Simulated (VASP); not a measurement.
Level of theory: PBE GGA with D3 dispersion (Becke-Johnson damping), VASP's PBE PAW potentials (set 64) (plane waves; VASP).

A VASP calculation is set up with these files.

POSCAR:
```
Tb
1
    1.7886048818    -3.0979540851     0.0000000000
    1.7886048818     3.0979540851     0.0000000000
    0.0000000000     0.0000000000     5.5888407202
Tb
2
Direct
  0.3333330000   0.6666670000   0.2500000000
  0.6666670000   0.3333330000   0.7500000000
```

INCAR:
```
ALGO = Normal   # blocked Davidson
PREC = Accurate
NELM = 100
LASPH = .TRUE.   # aspherical one-centre terms
IVDW = 12
LWAVE = .FALSE.
SIGMA = 0.05
ICHARG = 11   # fixed density
LMAXMIX = 6   # l cut-off of mixed one-centre charges
LCHARG = .FALSE.
GGA = PE   # PBE
ENCUT = 520   # plane-wave cut-off (eV)
SYSTEM = Tb
ISMEAR = 0   # Gaussian
LORBIT = 11
LREAL = .FALSE.   # projection in real space or not
EDIFF = 1E-7   # SCF stop (eV)
```

KPOINTS:
```
k-points along high-symmetry lines
10
Line-mode
Reciprocal
  0.000000   0.000000   0.000000 ! GAMMA
  0.000000   0.500000   0.000000 ! M

  0.000000   0.500000   0.000000 ! M
 -0.333333   0.666667   0.000000 ! K

 -0.333333   0.666667   0.000000 ! K
  0.000000   0.000000   0.000000 ! GAMMA

  0.000000   0.000000   0.000000 ! GAMMA
  0.000000   0.000000   0.500000 ! A

  0.000000   0.000000   0.500000 ! A
  0.000000   0.500000   0.500000 ! L

  0.000000   0.500000   0.500000 ! L
 -0.333333   0.666667   0.500000 ! H

 -0.333333   0.666667   0.500000 ! H
  0.000000   0.000000   0.500000 ! A

  0.000000   0.500000   0.500000 ! L
  0.000000   0.500000   0.000000 ! M

 -0.333333   0.666667   0.500000 ! H
 -0.333333   0.666667   0.000000 ! K
```

POTCAR, in this order: Tb_3 (PBE.64 set). Program: vasp_std. Read from the step before: CHGCAR.

What VASP printed:

OSZICAR:
```
       N       E                     dE             d eps       ncg     rms          rms(c)
DAV:   1     0.435031742045E+02    0.43503E+02   -0.89256E+03  2340   0.123E+03
DAV:   2    -0.721799895207E+01   -0.50721E+02   -0.49494E+02  2485   0.262E+02
DAV:   3    -0.938029991022E+01   -0.21623E+01   -0.19641E+01  3165   0.315E+01
DAV:   4    -0.943106825624E+01   -0.50768E-01   -0.48279E-01  2708   0.461E+00
DAV:   5    -0.943249713256E+01   -0.14289E-02   -0.14277E-02  3270   0.600E-01
DAV:   6    -0.943252364191E+01   -0.26509E-04   -0.26507E-04  2913   0.707E-02
DAV:   7    -0.943252443594E+01   -0.79403E-06   -0.79397E-06  3233   0.102E-02
DAV:   8    -0.943252446943E+01   -0.33494E-07   -0.33186E-07  2365   0.176E-03
   1 F= -.10165357E+02 E0= -.10163265E+02  d E =-.418416E-02
```

### OUTCAR
```
 val. band max:        3.4558286266   @ k =  -0.0741   0.5370   0.5000

 cond. band min:       3.4892537168   @ k =   0.0000   0.5000   0.4444



 k-point     1 :       0.0000    0.0000    0.0000
  band No.  band energies     occupation
      1     -19.5323      2.00000
      2     -18.8394      2.00000
      3     -18.8394      2.00000
      4     -18.7064      2.00000
      5     -18.7064      2.00000
      6     -18.6493      2.00000
      7      -1.5693      2.00000
      8       1.2265      2.00000
      9       4.9924      0.00000
     10       5.1781      0.00000
     11       5.1781      0.00000
     12       5.5864      0.00000
     13       5.9206      0.00000

 k-point     2 :       0.0000    0.0556    0.0000
  band No.  band energies     occupation
      1     -19.5243      2.00000
      2     -18.8561      2.00000
      3     -18.8451      2.00000
      4     -18.7243      2.00000
      5     -18.7084      2.00000
      6     -18.6532      2.00000
      7      -1.4914      2.00000
      8       1.3013      2.00000
      9       4.8757      0.00000
     10       4.9562      0.00000
     11       5.2517      0.00000
     12       5.7531      0.00000
     13       5.8353      0.00000

 k-point     3 :       0.0000    0.1111    0.0000
  band No.  band energies     occupation
      1     -19.5008      2.00000
      2     -18.9040      2.00000
      3     -18.8614      2.00000
      4     -18.7748      2.00000
      5     -18.7144      2.00000
      6     -18.6648      2.00000
      7      -1.2635      2.00000
      8       1.5148      2.00000
      9       4.5573      0.00000
     10       4.5683      0.00000
     11       5.4710      0.00000
     12       5.5883      0.00000
     13       6.0535      0.00000

 k-point     4 :       0.0000    0.1667    0.0000
  band No.  band energies     occupation
      1     -19.4630      2.00000
      2     -18.9776      2.00000
      3     -18.8855      2.00000
      4     -18.8502      2.00000
...
```

The 4f electrons are frozen in the core of the lanthanide potential, so 4f levels and their magnetism are missing. Tb is a metal: the printed band edges are only the nearest levels below and above the Fermi level that this run finds from the k-points on the path, not the edges of a gap. That level and the occupations can be off, since the path doesn't sample the whole zone; the true Fermi level is to be taken from the self-consistent run on a regular mesh. The total energy of this step has no physical meaning, since it is summed over k-points on lines only, and with the density held fixed the stress isn't correct either.

The compound is Tb in the hcp structure. It was relaxed first.
